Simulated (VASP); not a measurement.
Input of a VASP 6.6.1 run:

File INCAR:

```
SYSTEM = BiB2Sb
  PREC = Accurate
  ENCUT = 520
  EDIFF = 1E-6
  ISMEAR = -1
  SIGMA = 0.02
  LREAL = .FALSE.
  LASPH = .TRUE.
  NELM = 100
  ALGO = Fast
  ISIF = 2
  LWAVE = .FALSE.
  LCHARG = .FALSE.
  GGA = PE
  NBANDS = 21
```

The input KPOINTS:

```
Automatic mesh
0
G
  8 8 8
  0 0 0
```

The input POSCAR:

```
BiB2Sb
1.0
    1.9156212965      1.1059844712      6.2638129041
   -1.9156212965      1.1059844712      6.2638129041
    0.0000000000     -2.2119689424      6.2638129041
Sb Bi B
1 1 2
Direct
    0.0004076771      0.0004076771      0.0004076771
    0.4996230144      0.4996230144      0.4996230144
    0.6281418160      0.6281418160      0.6281418160
    0.1218274925      0.1218274925      0.1218274925
```

Potentials or basis: VASP PAW PBE potentials, release 64 (Sb, Bi_d, B).

Run with:

```console
$ cat potpaw_PBE.64/Sb/POTCAR potpaw_PBE.64/Bi_d/POTCAR potpaw_PBE.64/B/POTCAR > POTCAR
$ mpirun -np 1 vasp_std > vasp.out
```

**Question.** Estimate the largest force.

**Answer.** 0.032 eV/Å.

**Question.** Estimate the pressure.

**Answer.** -1.1 GPa.

**Question.** Predict the band gap on the k mesh.

**Answer.** 0.54 eV, indirect (least direct gap 0.73 eV).

Forces in eV/Å, atoms in the order of the input:
```
Sb   0.000  0.000 -0.027
Bi   0.000  0.000  0.018
B    0.000  0.000 -0.023
B    0.000  0.000  0.032
```

Caveat: spin-orbit coupling is left out, which as a rule narrows the gap of such compounds by several tenths of an eV. A k mesh can miss the band edges.

Run time: the PBE single point behind this (4 atoms in its input) needed 4.8 min on one MPI rank of Intel Xeon Platinum 8559C (Emerald Rapids). The host was shared, so the time is rough.
